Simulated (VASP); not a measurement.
## A VASP study of YbGe2 (RPBE + D4): structure first, properties next

Wanted: the relaxed cell of YbGe2 and its properties. The steps: rough relaxation of the start cell, full relaxation (RPBE + D4), second relaxation, density, ELF and potential (RPBE + D4), bands along the symmetry lines (RPBE + D4), density of states (RPBE + D4), volume scan with RPBE + D4, fit for RPBE + D4 and vibrations at Γ (RPBE + D4). The cell is invented: it takes the structure of COD entry 1540298, YbSi2 (space group 191 there), with some of its atoms replaced by other elements, volume scaled by an estimate. It may not be a known or stable phase.

Program: VASP 6.6.1. Level of theory: RPBE with D4, spin-polarised from a ferromagnetic start; plane waves and PAW (Yb, Ge_d); invented cell. Results are calculated unless marked as measured.

### 1. Set-up

Before any relaxation, the start is as follows. Symmetry: P6/mmm, No. 191, hexagonal system. Conventional cell: a = 3.875 Å, b = 3.875 Å, c = 4.211 Å, α = 90.00°, β = 90.00°, γ = 120.00°. Yb has 12 Ge at 3.07 Å nearest. Nearest to Ge lie 3 Ge at 2.24 Å and 6 Yb at 3.07 Å. It derives from YbSi2. it takes the structure of COD entry 1540298, YbSi2 (space group 191 there), with some of its atoms replaced by other elements, volume scaled by an estimate. Farther neighbours are not listed.

As a file:

```
Yb Ge
1.0
     3.87544    0.00000    0.00000
    -1.93772    3.35623    0.00000
     0.00000    0.00000    4.21149
Yb Ge
1 2
Cartesian
  0.0000 0.0000 0.0000
  0.0000 2.2375 2.1057
  1.9377 1.1187 2.1057
```

### 2. Rough relaxation of the start cell

The start is only an estimate, so a cheap relaxation brings it near a minimum before any careful run. RPBE by itself binds more weakly than PBE and expands cells. A dispersion term adds the long-range attraction that semilocal functionals lack. D4 lets the coefficients depend on atomic charges too.

The input, INCAR:

```
SYSTEM = YbGe2
PREC = Normal
ENCUT = 450
EDIFF = 1E-05
NELM = 60
ISMEAR = -1
SIGMA = 0.05
LREAL = .FALSE.
ALGO = Fast
GGA = RP
IVDW = 13
NBANDS = 33
ISPIN = 2
MAGMOM = 1 0 0
LMAXMIX = 6
AMIX = 0.2
BMIX = 1E-04
AMIX_MAG = 0.8
BMIX_MAG = 1E-04
LORBIT = 11
LWAVE = .FALSE.
LCHARG = .FALSE.
IBRION = 2
NSW = 40
ISIF = 3
EDIFFG = -0.04
```

The input, POSCAR:

```
YbGe2
1.0
    3.8754370000      0.0000000000      0.0000000000
   -1.9377180000      3.3562270000      0.0000000000
    0.0000000000      0.0000000000      4.2114930000
Yb Ge
1 2
Direct
    0.0000000000      0.0000000000      0.0000000000
    0.3333333300      0.6666666700      0.5000000000
    0.6666666700      0.3333333300      0.5000000000
```

The input, KPOINTS:

```
Automatic mesh
0
Gamma
5 5 4
0 0 0
```

The projector-augmented-wave data sets are Yb and Ge_d (PBE family, release 64).

Command:

```sh
$ mpirun -np 1 vasp_std
```

The log of the run:

```text
[banner, memory and clock lines left out]
running    1 mpi-ranks, on    1 nodes
[...]
|                                                                             |
|               ----> ADVICE to this user running VASP <----                  |
|                                                                             |
|     You enforced a specific xc type in the INCAR file but a different       |
|     [... a line on the potential file left out ...]
|     I HOPE YOU KNOW WHAT YOU ARE DOING!                                     |
|                                                                             |

 LDA part: xc-table for (Slater+PW92), standard interpolation
 POSCAR, INCAR and KPOINTS ok, starting setup
[...]
entering main loop
       N       E                     dE             d eps       ncg     rms          rms(c)
DAV:   1     0.353706275017E+03    0.35371E+03   -0.19579E+04  2812   0.770E+03
DAV:   2     0.513361699188E+02   -0.30237E+03   -0.29245E+03  2524   0.996E+02
DAV:   3    -0.496065664648E+01   -0.56297E+02   -0.55417E+02  2414   0.205E+02
DAV:   4    -0.107879887850E+02   -0.58273E+01   -0.57524E+01  3524   0.655E+01
[...]
RMM:  40    -0.115031764509E+02   -0.95840E-05   -0.10960E-04  2280   0.162E-01    0.640E-02
RMM:  41    -0.115031875881E+02   -0.11137E-04   -0.12974E-04  2195   0.149E-01    0.643E-02
RMM:  42    -0.115031948947E+02   -0.73065E-05   -0.91556E-05  2145   0.138E-01
   1 F= -.13574395E+02 E0= -.13568586E+02  d E =-.135744E+02  mag=     0.0002
[...]
|     The electronic self-consistency was not achieved in the given           |
[... from here on, the cycles between the ionic steps are left out ...]
   2 F= -.14254229E+02 E0= -.14248398E+02  d E =-.679834E+00  mag=    -0.0775
[...]
|     The electronic self-consistency was not achieved in the given           |
[...]
DAV:   1    -0.120794545693E+04   -0.16708E+04   -0.12623E+04  3065   0.217E+03BRMIX: very serious problems
[...]
RMM:   2     0.106224458220E+03    0.13142E+04    0.15179E+02  3242   0.396E+02BRMIX: very serious problems
   4 F= 0.23575244E+03 E0= 0.23576475E+03  d E =0.249327E+03  mag=    -8.2171
   7 F= -.13529121E+02 E0= -.13528167E+02  d E =-.103238E+02  mag=    -1.1049
  10 F= -.14297286E+02 E0= -.14287184E+02  d E =-.123209E-01  mag=    -0.0002
  13 F= -.14300971E+02 E0= -.14290826E+02  d E =-.160056E-01  mag=     0.0000
  16 F= -.14328988E+02 E0= -.14318683E+02  d E =-.440231E-01  mag=    -0.0007
[...]
WARNING in EDDRMM: call to ZHEGV failed, returncode =   6  3     20
[...]
WARNING in EDDRMM: call to ZHEGV failed, returncode =   8  4     23
  19 F= -.70948358E+01 E0= -.70861023E+01  d E =0.719013E+01  mag=     0.0063
  22 F= -.14438255E+02 E0= -.14428173E+02  d E =-.734342E+01  mag=     0.1381
  25 F= -.14439777E+02 E0= -.14429414E+02  d E =-.734494E+01  mag=     0.0002
  28 F= -.14439789E+02 E0= -.14429431E+02  d E =-.734495E+01  mag=     0.0001
  31 F= -.14439801E+02 E0= -.14429420E+02  d E =-.123134E-04  mag=     0.0000
  34 F= -.14440643E+02 E0= -.14430241E+02  d E =-.841364E-03  mag=    -0.0000
  37 F= -.14443639E+02 E0= -.14433299E+02  d E =-.355074E-03  mag=    -0.0000
  39 F= -.14444866E+02 E0= -.14434524E+02  d E =-.158175E-02  mag=     0.0000
  40 F= -.14446062E+02 E0= -.14435693E+02  d E =-.277797E-02  mag=    -0.0001
[...]
opt :   0.3953  next Energy=   -14.448487 (dE=-0.520E-02)
```

Wall time 19 min (1 MPI rank of AMD EPYC 9R45, shared host); peak memory 0.16 GiB.

The logs omit lines about the potential files and the build; timing stands in the text.

Parts of OUTCAR (step 2):

```text
 spin component 1
 k-point     1 :       0.0000    0.0000    0.0000
  band No.  band energies     occupation
    ...
     22       4.6904      0.99976
     23       4.6904      0.99976
     24       4.7690      0.99884
     25       4.8217      0.99669
     26       4.9273      0.97326
     27       5.1653      0.23760
     28       7.1107      0.00000
     29       7.7139      0.00000
     30       8.1088      0.00000
     31       9.2420      0.00000
    ...

 k-point     2 :       0.2000   -0.0000    0.0000
  band No.  band energies     occupation
    ...
     22       4.6983      0.99972
     23       4.7011      0.99970
     24       4.7771      0.99864
     25       4.8234      0.99657
     26       4.8790      0.98965
     27       5.7545      0.00000
     28       6.8396      0.00000
     29       7.6841      0.00000
     30       8.6271      0.00000
     31       8.9612      0.00000
    ...

  DFT-D4 for vdW energy calculation

  Edisp (eV):   -1.75512

  Total       0.00839     0.00839    -0.45754     0.00000    -0.00000     0.00000
  in kB       0.20834     0.20834   -11.36274     0.00000    -0.00000     0.00000
  external pressure =       -3.65 kB  Pullay stress =        0.00 kB

 POSITION                                       TOTAL-FORCE (eV/Angst)
 -----------------------------------------------------------------------------------
      0.00000      0.00000      0.00000        -0.000000      0.000000      0.000000
      0.00000      2.47518      2.02658         0.000000     -0.000000     -0.000000
      2.14357      1.23759      2.02658        -0.000000      0.000000      0.000000
 -----------------------------------------------------------------------------------
    total drift:                               -0.000000      0.000000      0.000000

  FREE ENERGIE OF THE ION-ELECTRON SYSTEM (eV)
  ---------------------------------------------------
  free  energy   TOTEN  =       -14.4460618029 eV

  energy  without entropy=      -14.4253250970  energy(sigma->0) =      -14.43569345

 magnetization (x)
# of ion       s       p       d       f       tot
--------------------------------------------------
    1        0.000  -0.000   0.000  -0.000  -0.000
    2       -0.000  -0.000   0.000   0.000  -0.000
    3       -0.000  -0.000   0.000   0.000  -0.000
--------------------------------------------------
tot         -0.000  -0.000   0.000  -0.000  -0.000

[... 24 further parts left out ...]
[key lines of the parts left out:]
E-fermi :   5.1070
```

The relaxation used up its NSW steps before forces and stress met EDIFFG.

The next step goes on from the cell that it reached.

(Continued in part 2 of 6.)

[Lines on the potential files, build, host, timing and source positions are cut from VASP's logs without a mark.]

[Logs are printed without paths, hosts, clocks, repeated set-up lines and the standing remarks that a program may print on its own settings, such as how far it seeks lower states.]

[Hosts, paths, dates, database ids (printed as entryN), source tags and the programs' standing remarks are cut or masked in the printed files.]

[A measured line is paired with the nearest computed mode of its activity, which favours agreement.]

[In band tables of VASP the shares of atoms and orbitals are scaled to a sum of 1 inside the atoms' spheres.]
